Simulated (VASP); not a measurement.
A 71-atom supercell of GaN (wurtzite) holds C on the N site with a neighbouring Ga vacancy in charge state -2. It is relaxed twice: without spin polarisation (closed shell, 0 μB), and spin-polarised with the total moment held at 2 μB. The numbers are results of PBE GGA, VASP's PBE PAW potentials (set 64) (plane waves; VASP), not measurements. Settings: PREC = Normal, LREAL = Auto, ISYM = 0, NELECT = 286.0, EDIFF = 1E-5, 400 eV cut-off, 1×1×1 Γ-centred mesh, Gaussian smearing of 0.050 eV, potentials Ga N C.

The cell is charged, with a uniform compensating background. The supercell is sampled at Γ alone, which is coarse: total energies, pressure and levels can be off, energies of defects by several tenths of an eV.

Problem. Which spin state lies lower, and by how much?

Solution. In these runs the closed-shell state with 0 μB lies lower, by 0.05 eV. So small a difference is within the possible error of the Γ-only sampling, so the order is not settled. An open-shell state with 0 μB was not tried.

The cell is a supercell with a defect, built from GaN (wurtzite).
